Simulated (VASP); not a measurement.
Calculation: PBE GGA, VASP's PBE PAW potentials (set 64) (plane waves; VASP).

Input for VASP

File KPOINTS:
```
Automatic mesh
0
Gamma
1 1 1
0 0 0
```

POSCAR:
```
InZn35O36
1.0
  4.9323206973  -8.5430314063   0.0000000000
  4.9323206973   8.5430314063   0.0000000000
  0.0000000000   0.0000000000  10.5847754337
Zn O In
35 36 1
Cart
  1.6388159329  -0.9522375737   2.6517114955
  1.6274005073   0.9376820345   0.0037019014
  1.6408894909  -0.9514556719   7.9477802553
  1.5864136611   0.9381981959   5.3100671317
  3.2529113157   1.9188063721   2.5720988035
  3.2895696672   3.8177448124   0.0034917121
  3.2454070877   1.9241041024   8.0094454846
  3.2678067264   3.8519252812   5.3100772455
  4.9326446107   4.7511458681   2.6517327666
  4.9327968517   6.6440260356   0.0110602414
  4.9333584521   4.7497377758   7.9479955327
  4.9314653268   6.6435865009   5.2998653833
  3.2928021469  -3.7997262888   2.6408790977
  3.2710047302  -1.9073744036   0.0043936270
  3.2906668905  -3.7985747899   7.9491755203
  3.2502947467  -1.9393953914   5.3107983640
  4.9312873071  -0.9872187363   2.5751457338
  4.9324975807   0.9497952363   0.0317939123
  4.9324281400  -0.9978045637   8.0077311892
  6.6096585259   1.9164840413   2.5761946035
  6.5758968203   3.8157947724   0.0051662987
  6.6188264474   1.9220147264   8.0074665243
  6.5929366749   3.8491057032   5.3111601199
  4.9315500710  -6.6396728391   2.6414731364
  4.9329881167  -4.7463537597   0.0025642867
  4.9323926766  -6.6427663110   7.9486787207
  4.9309552119  -4.7466081584   5.3049567365
  6.5718974180  -3.7982487639   2.6406659870
  6.5937606649  -1.9070276334   0.0045438694
  6.5747038222  -3.7971890546   7.9477347704
  6.6104101598  -1.9360690647   5.3109126817
  8.2264180701  -0.9525240540   2.6516649902
  8.2371986159   0.9382879089   0.0048245311
  8.2249641507  -0.9517801909   7.9495722663
  8.2710436209   0.9364964804   5.3122583602
  1.6473359260  -0.9466929088   4.6606130242
  1.6305651242   0.9393037265   2.0052781780
  1.6408598427  -0.9518402484   9.9438599608
  1.6515404083   0.9506147386   7.3051948403
  3.1970188554   1.9502274332   4.6090862146
  3.2899168365   3.8135117677   2.0049681743
  3.2873761542   1.8990293450   9.9944039422
  3.2907550819   3.7910758442   7.3052705120
  4.9310666839   4.7406287344   4.6607561801
  4.9327747485   6.6439521068   2.0154808081
  4.9332724167   4.7495470868   9.9445556240
  4.9327826940   6.6442363992   7.2990260004
  3.2971308837  -3.8021492190   4.6453320771
  3.2730629067  -1.9041320208   2.0057974502
  3.2903988381  -3.7980000378   9.9448778108
  3.2933523162  -1.8940027406   7.3059435026
  4.9300156103  -1.0435140849   4.6121472745
  4.9311030444   0.9499175819   2.0698519893
  4.9323388038  -0.9492126742   9.9932701497
  4.9310152333   0.9502350581   7.4057923418
  6.6581236413   1.9466699611   4.6121038113
  6.5745041155   3.8115600430   2.0064135857
  6.5770090512   1.8980012894   9.9931295501
  6.5754955588   3.7899745543   7.3062180579
  4.9286133046  -6.6339445871   4.6456749878
  4.9329105871  -4.7460777011   2.0057958180
  4.9324830718  -6.6430100155   9.9439072811
  4.9328669454  -4.7464102992   7.3041896190
  6.5635469364  -3.7998401384   4.6452034890
  6.5905875333  -1.9028880751   2.0061446054
  6.5747284862  -3.7973411215   9.9433292189
  6.5720696961  -1.8920157887   7.3062031069
  8.2159441895  -0.9475547264   4.6607168015
  8.2327455535   0.9392337343   2.0060843897
  8.2244849472  -0.9517060920   9.9456292102
  8.2140547427   0.9497956575   7.3068084714
  4.9256273285   0.9538510524   5.2854038704
```

**INCAR**
```
SYSTEM=InZn35O36
PREC=Normal; ENCUT=400; LREAL=Auto
LASPH=.True.; ISYM=0
EDIFF=1E-6; NELM=100; NELMIN=4
ALGO=Fast; LMAXMIX=4
ISMEAR=0; SIGMA=0.05
GGA=PE
ISPIN=2; MAGMOM=72*0.0139; NUPDOWN=1
LWAVE=.True.; LCHARG=.False.; LORBIT=11
LHYPERFINE=.True.
```

POTCAR, in this order: Zn O In (PBE.64 set). Program: vasp_gam. Read from the step before: WAVECAR.

The run wrote:

**OSZICAR**
```
       N       E                     dE             d eps       ncg     rms          rms(c)
DAV:   1    -0.321569387138E+03   -0.32157E+03   -0.13684E-05  2016   0.421E-02    0.498E-03
RMM:   2    -0.321569386977E+03    0.16157E-06   -0.76476E-06  1698   0.832E-03    0.404E-03
RMM:   3    -0.321569386738E+03    0.23900E-06   -0.11741E-06  1091   0.280E-03    0.136E-03
RMM:   4    -0.321569386620E+03    0.11778E-06   -0.30783E-07  1044   0.106E-03
   1 F= -.32156939E+03 E0= -.32156939E+03  d E =-.122057E-13  mag=     1.0000
```

OUTCAR:
```
------------------------ aborting loop because EDIFF is reached ----------------------------------------
  FORCE on cell =-STRESS in cart. coord.  units (eV):
  Direction    XX          YY          ZZ          XY          YZ          ZX
  --------------------------------------------------------------------------------------
  Total      -12.1980458    -11.6945048    -15.8016662      0.0091432     -0.0041062      0.0061537
  in kB      -21.9091682    -21.0047476    -28.3817070      0.0164223     -0.0073752      0.0110528
  external PRESSURE =     -23.7652076 kB  Pullay stress =       0.0000000 kB
  volume of cell :      892.02
      direct lattice vectors                 reciprocal lattice vectors
     4.932320697 -8.543031406  0.000000000     0.101372159 -0.058527234  0.000000000
     4.932320697  8.543031406  0.000000000     0.101372159  0.058527234  0.000000000
     0.000000000  0.000000000 10.584775434     0.000000000  0.000000000  0.094475316
 POSITION                                       TOTAL-FORCE (eV/Angst)
 -----------------------------------------------------------------------------------
      1.63882     -0.95224      2.65171         0.002120      0.000695      0.006469
      1.62740      0.93768      0.00370         0.005765      0.001216     -0.002050
      1.64089     -0.95146      7.94778        -0.011289     -0.007070     -0.002304
      1.58641      0.93820      5.31007         0.000337     -0.001975      0.001330
      3.25291      1.91881      2.57210        -0.007145      0.003174      0.007767
      3.28957      3.81774      0.00349         0.000942     -0.005356     -0.002056
      3.24541      1.92410      8.00945        -0.007587      0.001454      0.005297
      3.26781      3.85193      5.31008        -0.002541      0.001960     -0.001569
      4.93264      4.75115      2.65173        -0.000544      0.002507      0.006635
      4.93280      6.64403      0.01106         0.001139     -0.000028      0.000105
      4.93336      4.74974      7.94800        -0.001227      0.015862      0.001421
      4.93147      6.64359      5.29987         0.001170      0.003283      0.000271
      3.29280     -3.79973      2.64088         0.002854     -0.000839      0.000498
      3.27100     -1.90737      0.00439         0.002023      0.006324     -0.003720
      3.29067     -3.79857      7.94918         0.017356     -0.003459     -0.009237
      3.25029     -1.93940      5.31080         0.002605      0.000232     -0.001365
      4.93129     -0.98722      2.57515         0.001306     -0.010189      0.010228
      4.93250      0.94980      0.03179        -0.001010     -0.002013      0.009880
      4.93243     -0.99780      8.00773        -0.002913     -0.002808      0.008380
      6.60966      1.91648      2.57619         0.006469      0.006250      0.003629
      6.57590      3.81579      0.00517        -0.001341     -0.004744     -0.005263
      6.61883      1.92201      8.00747         0.000677      0.001497      0.011230
      6.59294      3.84911      5.31116         0.002980      0.004838     -0.004568
      4.93155     -6.63967      2.64147         0.001704      0.005642     -0.000800
      4.93299     -4.74635      0.00256         0.001642     -0.000731     -0.003004
      4.93239     -6.64277      7.94868         0.004766      0.015437     -0.010045
      4.93096     -4.74661      5.30496         0.002865      0.003827      0.001512
      6.57190     -3.79825      2.64067        -0.004936     -0.003048      0.003294
      6.59376     -1.90703      0.00454        -0.003822      0.005398     -0.002927
      6.57470     -3.79719      7.94773        -0.013643     -0.009587     -0.003092
      6.61041     -1.93607      5.31091         0.002860     -0.006485     -0.002582
      8.22642     -0.95252      2.65166        -0.003535     -0.000914      0.005393
      8.23720      0.93829      0.00482        -0.007167      0.002633     -0.007565
      8.22496     -0.95178      7.94957         0.013162     -0.011592     -0.009185
      8.27104      0.93650      5.31226         0.004502      0.003999     -0.006789
      1.64734     -0.94669      4.66061        -0.000785     -0.001534      0.004048
      1.63057      0.93930      2.00528        -0.004135      0.001051      0.000198
      1.64086     -0.95184      9.94386        -0.001899     -0.000829      0.003594
      1.65154      0.95061      7.30519        -0.004007      0.000361      0.001605
      3.19702      1.95023      4.60909         0.010036     -0.003913      0.007116
      3.28992      3.81351      2.00497         0.001193      0.001021      0.002369
      3.28738      1.89903      9.99440        -0.005622      0.003868     -0.005296
      3.29076      3.79108      7.30527        -0.000511      0.002738      0.000092
      4.93107      4.74063      4.66076         0.003537     -0.004233      0.002217
      4.93277      6.64395      2.01548        -0.002142     -0.001029     -0.001445
      4.93327      4.74955      9.94456         0.000823      0.001048     -0.001026
      4.93278      6.64424      7.29903        -0.000853     -0.000354     -0.006449
      3.29713     -3.80215      4.64533        -0.009447      0.000635     -0.001215
      3.27306     -1.90413      2.00580         0.001572     -0.002794      0.002401
      3.29040     -3.79800      9.94488         0.000598     -0.004914     -0.001460
      3.29335     -1.89400      7.30594        -0.002808      0.000190     -0.000411
      4.93002     -1.04351      4.61215        -0.000198      0.006959      0.005743
      4.93110      0.94992      2.06985         0.002007      0.001212     -0.008100
      4.93234     -0.94921      9.99327        -0.000224     -0.009085     -0.003594
      4.93102      0.95024      7.40579         0.003129     -0.000503      0.018837
      6.65812      1.94667      4.61210         0.005163     -0.002062      0.010977
      6.57450      3.81156      2.00641         0.000098     -0.003720      0.002977
      6.57701      1.89800      9.99313         0.009118      0.005870     -0.004796
      6.57550      3.78997      7.30622        -0.004989      0.002036     -0.002828
      4.92861     -6.63394      4.64567        -0.002190     -0.007573     -0.000370
      4.93291     -4.74608      2.00580        -0.003269     -0.001200     -0.008680
      4.93248     -6.64301      9.94391        -0.001885      0.001964      0.000788
      4.93287     -4.74641      7.30419         0.000023     -0.000492     -0.005243
      6.56355     -3.79984      4.64520         0.008870      0.003406      0.000952
      6.59059     -1.90289      2.00614         0.000550     -0.000509      0.000889
      6.57473     -3.79734      9.94333        -0.001384     -0.002325      0.001431
      6.57207     -1.89202      7.30620         0.002371     -0.005092     -0.002285
      8.21594     -0.94755      4.66072        -0.003770      0.001714      0.001632
      8.23275      0.93923      2.00608         0.000091      0.002730      0.001409
      8.22448     -0.95171      9.94563         0.002487     -0.000974      0.000255
      8.21405      0.94980      7.30681         0.000045      0.000932     -0.001329
      4.92563      0.95385      5.28540        -0.012136      0.000010     -0.020221
 -----------------------------------------------------------------------------------
    total drift:                               -0.026704      0.033395      0.049789
  FREE ENERGIE OF THE ION-ELECTRON SYSTEM (eV)
  ---------------------------------------------------
  free  energy   TOTEN  =      -321.5693866200 eV

  energy  without entropy=     -321.5693866200  energy(sigma->0) =     -321.56938662

 total charge

# of ion       s       p       d       tot
------------------------------------------
    1        0.446   0.457   9.893  10.796
    2        0.448   0.459   9.893  10.799
    3        0.447   0.455   9.892  10.793
    4        0.451   0.461   9.892  10.805
    5        0.449   0.461   9.893  10.803
    6        0.448   0.459   9.893  10.799
    7        0.449   0.455   9.890  10.795
    8        0.451   0.461   9.892  10.804
    9        0.446   0.457   9.893  10.796
   10        0.447   0.455   9.892  10.793
   11        0.447   0.455   9.892  10.793
   12        0.448   0.454   9.890  10.792
...
```
(Selected blocks of OUTCAR.)

OUTCAR:
```
 val. band max:        1.5827967289   @ k =   0.0000   0.0000   0.0000

 cond. band min:       1.6353479504   @ k =   0.0000   0.0000   0.0000


 Fermi energy:         1.8463617903

 spin component 1

 k-point     1 :       0.0000    0.0000    0.0000
  band No.  band energies     occupation
      1     -16.8845      1.00000
      2     -16.5573      1.00000
      3     -16.4765      1.00000
      4     -16.4276      1.00000
      5     -16.4252      1.00000
      6     -16.4090      1.00000
      7     -16.3222      1.00000
      8     -16.3206      1.00000
      9     -16.2907      1.00000
     10     -16.2416      1.00000
     11     -16.2070      1.00000
     12     -16.2056      1.00000
     13     -16.1798      1.00000
     14     -16.1289      1.00000
     15     -16.1270      1.00000
     16     -16.1268      1.00000
     17     -16.1250      1.00000
     18     -16.1160      1.00000
     19     -16.1149      1.00000
     20     -16.1106      1.00000
     21     -16.0989      1.00000
     22     -16.0611      1.00000
     23     -16.0450      1.00000
     24     -16.0440      1.00000
     25     -16.0060      1.00000
     26     -15.9867      1.00000
     27     -15.9569      1.00000
     28     -15.9526      1.00000
     29     -15.9518      1.00000
     30     -15.9433      1.00000
     31     -15.9254      1.00000
     32     -15.9244      1.00000
     33     -15.9193      1.00000
     34     -15.9182      1.00000
     35     -15.9178      1.00000
     36     -15.8923      1.00000
     37      -5.2456      1.00000
     38      -4.8760      1.00000
     39      -4.8757      1.00000
     40      -4.8719      1.00000
     41      -4.8332      1.00000
     42      -4.8328      1.00000
     43      -4.8274      1.00000
     44      -4.8270      1.00000
     45      -4.8238      1.00000
     46      -4.8140      1.00000
     47      -4.8073      1.00000
     48      -4.8069      1.00000
     49      -4.7616      1.00000
...
```

At this cut-off the stress carries a Pulay error, which pulls relaxed volumes low.  The supercell is sampled at Γ alone, which is coarse: total energies, pressure and levels can be off, energies of defects by several tenths of an eV. Unless said otherwise, spin-orbit coupling is left out, though it shifts the bands of the heavy elements here.

The cell is a supercell with a defect, built from ZnO (wurtzite): In_Zn.
